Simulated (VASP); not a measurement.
# Ni5C2 in VASP: settings compared

Aim: see how the results for Ni5C2 move with the level of theory and the settings. Levels: optB88-vdW, optB86b-vdW, rev-vdW-DF2. Tasks: single point.

All numbers are computed with VASP 6.6.1; they aren't measurements. Logs are shortened: lines on timing, memory, paths and dates and some standing lists are left out, and cuts for length are marked.

**1. Starting point**

The cell holds a slab with vacuum, 7 atoms: a = 2.492 Å, b = 2.492 Å, c = 24.936 Å, α = 90.00°, β = 90.00°, γ = 120.00°.

The cell was built by a generator and needn't be a form met in nature.

**2. Single point, optB88-vdW, collinear spin, ferromagnetic start**

Input file INCAR:

```
AGGAC    = 0.0          
ALGO     = Fast           # electronic algorithm
EDIFF    = 1E-6           # SCF threshold, eV
ENCUT    = 520            # plane-wave cutoff, eV
GGA      = BO             # functional
ISIF     = 2              # what is computed and relaxed
ISMEAR   = -1             # smearing method
ISPIN    = 2              # spin polarisation
LASPH    = True           # aspherical terms in the spheres
LCHARG   = False          # write CHGCAR
LMAXMIX  = 4              # l up to which the mixer works
LORBIT   = 11             # projections on sites
LREAL    = False          # projectors in reciprocal space
LUSE_VDW = True         
LWAVE    = False          # write WAVECAR
MAGMOM   = 1 1 1 1 1 0 0  # initial moments
NBANDS   = 42             # bands
NELM     = 150            # most SCF steps
PARAM1   = 0.1833333333 
PARAM2   = 0.22         
PREC     = Accurate       # precision mode
SIGMA    = 0.05           # smearing width, eV
```

Input file KPOINTS:

```
k-points
0
Gamma
  12 12 1
```

Input file POSCAR:

```
Ni5C2
1.0
    2.4920000000      0.0000000000      0.0000000000
   -1.2460000000      2.1581353062      0.0000000000
    0.0000000000      0.0000000000     24.9360000000
Ni C
5 2
Direct
    0.0000000000      0.0000000000      0.2606673083
    0.3333333333      0.6666666667      0.3422361245
    0.6666666667      0.3333333333      0.4238049406
    0.0000000000      0.0000000000      0.5053737568
    0.3333333333      0.6666666667      0.5869425730
    0.3333333333      0.6666666667      0.7393326917
    0.6666666667      0.3333333333      0.7393326917
```

Potentials or basis: VASP PAW PBE potentials, release 64 (Ni, C).

On the command line:

```bash
$ cat potpaw_PBE.64/Ni/POTCAR potpaw_PBE.64/C/POTCAR > POTCAR
$ mpirun -np 1 vasp_std > vasp.out
```

OUTCAR:

```text
EDIFF = 1E-6
   ENCUT = 520
   GGA = BO
   ISIF = 2
   ISMEAR = -1
   ISPIN = 2
   LASPH = True
   LORBIT = 11
   LREAL = False
   NELM = 150
   PREC = Accurate

 ion  position               nearest neighbor table
   1  0.000  0.000  0.261-   2 2.49   2 2.49   2 2.49
   2  0.333  0.667  0.342-   3 2.49   3 2.49   3 2.49   1 2.49   1 2.49   1 2.49
   3  0.667  0.333  0.424-   2 2.49   2 2.49   2 2.49   4 2.49   4 2.49   4 2.49
   4  0.000  0.000  0.505-   3 2.49   5 2.49   3 2.49   5 2.49   3 2.49   5 2.49
   5  0.333  0.667  0.587-   4 2.49   4 2.49   4 2.49
   6  0.333  0.667  0.739-   7 1.44   7 1.44   7 1.44
   7  0.667  0.333  0.739-   6 1.44   6 1.44   6 1.44

  LATTYP: Found a hexagonal cell.
 ALAT       =     2.4920000000
 C/A-ratio  =    10.0064205457

  Lattice vectors:

 A1 = (   2.4920000000,   0.0000000000,   0.0000000000)
 A2 = (  -1.2460000000,   2.1581353062,   0.0000000000)
 A3 = (   0.0000000000,   0.0000000000,  24.9360000000)

Analysis of symmetry for initial positions (statically):
=====================================================================
 Subroutine PRICEL returns:
 Original cell was already a primitive cell.

 Routine SETGRP: Setting up the symmetry group for a
 hexagonal supercell.

 Subroutine GETGRP returns: Found  6 space group operations
 (whereof  6 operations were pure point group operations)
 out of a pool of 24 trial point group operations.

The static configuration has the point symmetry C_3v.

Analysis of symmetry for dynamics (positions and initial velocities):
=====================================================================
 Subroutine PRICEL returns:
 Original cell was already a primitive cell.

 Routine SETGRP: Setting up the symmetry group for a
 hexagonal supercell.

 Subroutine GETGRP returns: Found  6 space group operations
 (whereof  6 operations were pure point group operations)
 out of a pool of 24 trial point group operations.

The dynamic configuration has the point symmetry C_3v.

Analysis of structural, dynamic, and magnetic symmetry:
=====================================================================
 Subroutine PRICEL returns:
 Original cell was already a primitive cell.

 Routine SETGRP: Setting up the symmetry group for a
 hexagonal supercell.

 Subroutine GETGRP returns: Found  6 space group operations
 (whereof  6 operations were pure point group operations)
 out of a pool of 24 trial point group operations.

The overall configuration has the point symmetry C_3v.

 Subroutine INISYM returns: Found  6 space group operations
 (whereof  6 operations are pure point group operations),
 and found     1 'primitive' translations

----------------------------------------------------------------------------------------

                                     Primitive cell

  volume of cell :     134.1076

  direct lattice vectors                    reciprocal lattice vectors
     2.492000000  0.000000000  0.000000000     0.401284109  0.231681488  0.000000000
    -1.246000000  2.158135306  0.000000000     0.000000000  0.463362977  0.000000000
     0.000000000  0.000000000 24.936000000     0.000000000  0.000000000  0.040102663

  length of vectors
     2.492000000  2.492000000 24.936000000     0.463362977  0.463362977  0.040102663

  position of ions in fractional coordinates (direct lattice)
     0.000000000  0.000000000  0.260667308
     0.333333333  0.666666667  0.342236124
     0.666666667  0.333333333  0.423804941
     0.000000000  0.000000000  0.505373757
     0.333333333  0.666666667  0.586942573
     0.333333333  0.666666667  0.739332692
     0.666666667  0.333333333  0.739332692

  ion indices of the primitive-cell ions
   primitive index   ion index
                 1           1
                 2           2
                 3           3
[... 37 lines left out ...]
  0.333333  0.000000  0.000000      6.000000
  0.416667  0.000000  0.000000      6.000000
[... 11 lines left out ...]
  0.333333  0.250000  0.000000     12.000000
  0.333333  0.333333  0.000000      2.000000
   k-points           NKPTS =     19   k-points in BZ     NKDIM =     19   number of bands    NBANDS=     42
   number of dos      NEDOS =    301   number of ions     NIONS =      7
   total plane-waves  NPLWV =  76800
   dimension x,y,z NGX =    20 NGY =   20 NGZ =  192
   dimension x,y,z NGXF=    40 NGYF=   40 NGZF=  384
   ions per type =               5   2
   NGX,Y,Z   is equivalent  to a cutoff of  13.34, 13.34, 12.80 a.u.
   NGXF,Y,Z  is equivalent  to a cutoff of  26.68, 26.68, 25.60 a.u.
 SYSTEM =  unknown system
   PREC   = accura    normal or accurate (medium, high low for compatibility)
   ISTART =      0    job   : 0-new  1-cont  2-samecut
   ICHARG =      2    charge: 1-file 2-atom 10-const
   ISPIN  =      2    spin polarized calculation?
   LNONCOLLINEAR =      F non collinear calculations
   LSORBIT =      F    spin-orbit coupling
   LASPH  =      T    aspherical Exc in radial PAW
   ENCUT  =  520.0 eV  38.22 Ry    6.18 a.u.   4.63  4.63 46.36*2*pi/ulx,y,z
   NELM   =    150;   NELMIN=  2; NELMDL= -5     # of ELM steps
   EDIFF  = 0.1E-05   stopping-criterion for ELM
   LREAL  =      F    real-space projection
   EDIFFG = 0.1E-04   stopping-criterion for IOM
   NSW    =      0    number of steps for IOM
   IBRION =     -1    ionic relax: 0-MD 1-quasi-New 2-CG
   NFREE  =      0    steps in history (QN), initial steepest desc. (CG)
   ISIF   =      2    stress and relaxation
   ISYM   =      2    0-nonsym 1-usesym 2-fastsym
   POTIM  = 0.5000    time-step for ionic-motion
   TEBEG  =    0.0;   TEEND  =   0.0 temperature during run
   PSTRESS=    0.0 pullay stress
   NELECT =      58.0000    total number of electrons
   NUPDOWN=      -1.0000    fix difference up-down
   EMIN   =  10.00;   EMAX   =-10.00  energy-range for DOS
   EFERMI =   0.00;   METHOD = LEGACY
   ISMEAR =    -1;   SIGMA  =   0.05  broadening in eV -4-tet -1-fermi 0-gaus
   EFERMI_NEDOS =   21; number of points for ismear=-14 and -15
   IALGO  =     68    algorithm
   IMIX   =      4    mixing-type and parameters
     AMIX     =   0.40;   BMIX     =  1.00
     AMIX_MAG =   1.60;   BMIX_MAG =  1.00
  volume/ion in A,a.u.               =      19.16       129.29
  Fermi-wavevector in a.u.,A,eV,Ry     =   1.238035  2.339547 20.854074  1.532731
  Thomas-Fermi vector in A             =   2.372577
   LORBIT       =     11    0 simple, 1 ext, 2 COOP (PROOUT), +10 PAW based schemes
   GGA     = BO    functional components
   LHFCALC =     F    Hartree Fock is set to
   AEXX    =    0.0000 exact exchange contribution
   IVDW_NL    =     1    kernel type
   BPARAM     = 6.3000
   IVDW    =     0    specifies the selected vdW correction
   LEPSILON=     F    determine dielectric tensor
   LRPA    =     F    only Hartree local field effects (RPA)
 spin polarized calculation
 RMM-DIIS sequential band-by-band and
  energy-cutoff  :      520.00
  volume of cell :      134.11
 maximum number of plane-waves:      3647
 NGX is ok and might be reduce to    20
   NGX =  9   NGY =  9   NGZ = 93

 number of electron      58.0000002 magnetization       3.2361206

 Free energy of the ion-electron system (eV)
  ---------------------------------------------------
  ext. energy  EPLUGINS =         0.00000000
  ---------------------------------------------------
  free energy    TOTEN  =       -27.92927734 eV

  energy without entropy =      -27.85048144  energy(sigma->0) =      -27.88987939

 E-fermi :   2.0539     XC(G=0):  -7.8434

 val. band max:        2.0534273885   @ k =   0.3333   0.2500   0.0000
 cond. band min:       2.0664468336   @ k =   0.4167   0.1667   0.0000
 fundamental gap:      0.0130194451
 Fermi energy:         2.0538994735

 spin component 1

 k-point     1 :       0.0000    0.0000    0.0000
  band No.  band energies     occupation
      1     -17.0926      1.00000
      2      -6.4866      1.00000
      3      -5.5668      1.00000
      4      -5.2978      1.00000
      5      -4.2135      1.00000
      6      -3.0534      1.00000
[... 825 lines left out ...]
     40      10.1603      0.00000
     41      11.2156      0.00000
 Fermi energy:         2.0538994735

 spin component 2

 k-point     1 :       0.0000    0.0000    0.0000
  band No.  band energies     occupation
      1     -17.0934      1.00000
      2      -6.4972      1.00000
      3      -5.5746      1.00000
      4      -5.3003      1.00000
      5      -4.1870      1.00000
      6      -2.8865      1.00000
[... 825 lines left out ...]
     40      10.3469      0.00000
     41      11.3791      0.00000
 [bands above 41 left out]

------------------------ aborting loop because EDIFF is reached ----------------------------------------

  FORCE on cell =-STRESS in cart. coord.  units (eV):
  Direction    XX          YY          ZZ          XY          YZ          ZX
  --------------------------------------------------------------------------------------
  -------------------------------------------------------------------------------------
  Total       -3.7883939     -3.7883939     -1.3994578      0.0000000      0.0000000      0.0000000
  in kB      -45.2597570    -45.2597570    -16.7192541      0.0000000      0.0000000      0.0000000
  external PRESSURE =     -35.7462560 kB  Pullay stress =       0.0000000 kB

 VOLUME and BASIS-vectors are now :
 -----------------------------------------------------------------------------
  energy-cutoff  :      520.00
  volume of cell :      134.11
      direct lattice vectors                 reciprocal lattice vectors
     2.492000000  0.000000000  0.000000000     0.401284109  0.231681488  0.000000000
    -1.246000000  2.158135306  0.000000000     0.000000000  0.463362977  0.000000000
     0.000000000  0.000000000 24.936000000     0.000000000  0.000000000  0.040102663

 POSITION                                       TOTAL-FORCE (eV/Angst)
 -----------------------------------------------------------------------------------
      0.00000      0.00000      6.50000         0.000000     -0.000000      0.192785
     -0.00000      1.43876      8.53400        -0.000000      0.000000     -0.111058
      1.24600      0.71938     10.56800        -0.000000     -0.000000      0.006556
      0.00000      0.00000     12.60200         0.000000     -0.000000      0.104672
     -0.00000      1.43876     14.63600        -0.000000     -0.000000     -0.136729
     -0.00000      1.43876     18.43600        -0.000000     -0.000000     -0.032602
      1.24600      0.71938     18.43600        -0.000000     -0.000000     -0.023623
 -----------------------------------------------------------------------------------
    total drift:                                0.000017     -0.000010     -0.011923

  FREE ENERGIE OF THE ION-ELECTRON SYSTEM (eV)
  ---------------------------------------------------
  free  energy   TOTEN  =       -27.9292773367 eV

  energy  without entropy=      -27.8504814396  energy(sigma->0) =      -27.88987939

Total vdW correction in eV:     10.7847240

 total charge

# of ion       s       p       d       tot
------------------------------------------
    1        0.488   0.368   8.335   9.190
    2        0.492   0.481   8.347   9.320
    3        0.499   0.484   8.344   9.327
    4        0.492   0.481   8.347   9.320
    5        0.489   0.370   8.334   9.193
    6        0.852   1.760   0.000   2.611
    7        0.852   1.759   0.000   2.611
--------------------------------------------------
tot          4.164   5.702  41.707  51.573

 magnetization (x)

# of ion       s       p       d       tot
------------------------------------------
    1       -0.004  -0.020   0.678   0.654
    2       -0.007  -0.023   0.701   0.671
    3       -0.005  -0.022   0.675   0.648
    4       -0.007  -0.023   0.700   0.670
    5       -0.004  -0.020   0.671   0.647
    6       -0.000  -0.002   0.000  -0.002
    7        0.000   0.001   0.000   0.001
--------------------------------------------------
tot         -0.027  -0.108   3.425   3.290
```

Run time: 33 min. Hardware: 1 thread of Intel Xeon Platinum 8259CL at 2.50GHz (Skylake/Cascade Lake), shared host; peak memory 0.79 GiB.

What came out:

```
Free energy                                           : -27.9293 eV
Largest force                                         : 0.193 eV/Å
Band gap on the k mesh                                : none (metal or under the smearing width)
Net moment                                            : 3.24 μB per cell
Site moments                                          : Ni +0.65, +0.67; C -0.00, +0.00 μB
Valence electrons inside the program's atomic spheres : Ni 9.19, 9.32, 9.33; C 2.61
```

Forces in eV/Å, atoms in the order of the input:
```
Ni   0.000  0.000  0.193
Ni   0.000  0.000 -0.111
Ni   0.000  0.000  0.007
Ni   0.000  0.000  0.105
Ni   0.000  0.000 -0.137
C    0.000  0.000 -0.033
C    0.000  0.000 -0.024
```

Caveat: the PAW data sets were made with another functional, which shifts forces and pressure a little.

**3. Single point, optB86b-vdW, collinear spin, ferromagnetic start**

Changes to INCAR since step 2:

```diff
@@ -4,3 +4,3 @@
 ENCUT    = 520            # plane-wave cutoff, eV
-GGA      = BO             # functional
+GGA      = MK             # functional
 ISIF     = 2              # what is computed and relaxed
@@ -18,4 +18,4 @@
 NELM     = 150            # most SCF steps
-PARAM1   = 0.1833333333 
-PARAM2   = 0.22         
+PARAM1   = 0.1234       
+PARAM2   = 1.0          
 PREC     = Accurate       # precision mode
```

KPOINTS is that of step 2.

POSCAR is that of step 2.

Potentials or basis: VASP PAW PBE potentials, release 64 (Ni, C).

On the command line:

```bash
$ cat potpaw_PBE.64/Ni/POTCAR potpaw_PBE.64/C/POTCAR > POTCAR
$ mpirun -np 1 vasp_std > vasp.out
```

Run time: 23 min. Hardware: 1 thread of Intel Xeon Platinum 8259CL at 2.50GHz (Skylake/Cascade Lake), shared host; peak memory 0.79 GiB.

The run converged. Its results:

- Free energy: -29.1396 eV
- Largest force: 0.329 eV/Å
- Band gap on the k mesh: none (metal or under the smearing width)
- Net moment: 3.31 μB per cell
- Site moments: Ni +0.67, +0.69, +0.66; C -0.00, +0.00 μB
- Valence electrons inside the program's atomic spheres: Ni 9.18, 9.31; C 2.61

Forces on the atoms (eV/Å):
```
Ni   0.000  0.000  0.329
Ni   0.000  0.000 -0.113
Ni   0.000  0.000  0.000
Ni   0.000  0.000  0.110
Ni   0.000  0.000 -0.261
C    0.000  0.000 -0.037
C    0.000  0.000 -0.029
```

Levels at points of the mesh, in eV from the Fermi level:
Spin up:
| k point | band 27 | band 28 | band 29 | band 30 | band 31 | band 32 | band 33 | band 34 |
| --- | --- | --- | --- | --- | --- | --- | --- | --- |
| (0.00, 0.00, 0.00) | -1.23 | -0.99 | -0.99 | -0.70 | -0.70 | -0.60 | -0.60 | -0.43 |
| (0.50, 0.00, 0.00) | -0.52 | -0.37 | -0.37 | 0.52 | 1.52 | 1.74 | 2.28 | 2.61 |
Spin down:
| k point | band 24 | band 25 | band 26 | band 27 | band 28 | band 29 |
| --- | --- | --- | --- | --- | --- | --- |
| (0.00, 0.00, 0.00) | -0.66 | -0.66 | -0.56 | -0.56 | -0.32 | -0.32 |
| (0.50, 0.00, 0.00) | 0.17 | 0.21 | 0.22 | 0.30 | 0.42 | 0.43 |

Caveat: the PAW data sets were made with another functional, which shifts forces and pressure a little.

(Continued in part 2 of 2.)
